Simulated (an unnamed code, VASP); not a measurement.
SnTeS in VASP and in the unnamed code

```xyz
3
Lattice="3.5899 0.0000 0.0000 -1.7949 3.1089 0.0000 0.0000 0.0000 32.0000" Properties=species:S:1:pos:R:3 pbc="T T T"
Sn    0.0000    0.0000   16.3162
S     0.0000    2.0726   17.8648
Te    0.0000    2.0726   13.8190
```

The cell was built by a generator and needn't be a form met in nature.

Alike in both runs: functional PBE; dispersion D3(BJ); k mesh 15 × 15 × 1; occupations gaussian, width 0.1 eV; no spin polarisation.

The unnamed code relaxed the structure, and its values are those at the end. VASP's run is a single point on that final structure, the one shown.

```csv
,VASP,unnamed code
version,VASP 6.6.1,unnamed code
potentials or method,"VASP PAW PBE potentials, release 64 (Sn_d, S, Te)","scalar-relativistic, plane waves, PAW"
plane-wave cutoff (eV),520,420
valence electrons in the cell,26,36
```

|  | VASP | unnamed code | unnamed code less VASP |
| --- | --- | --- | --- |
| gap on the k mesh at the Fermi level (eV) | none | none | - |
| work function, face that differs most (eV) | 5.45 | 5.47 | +0.023 |

A gap of «none» marks a metal or a gap that the smearing closes. The two sets of potentials don't hold the same shells in valence.

The runs have no spin-orbit coupling, so splittings on Te are missing.
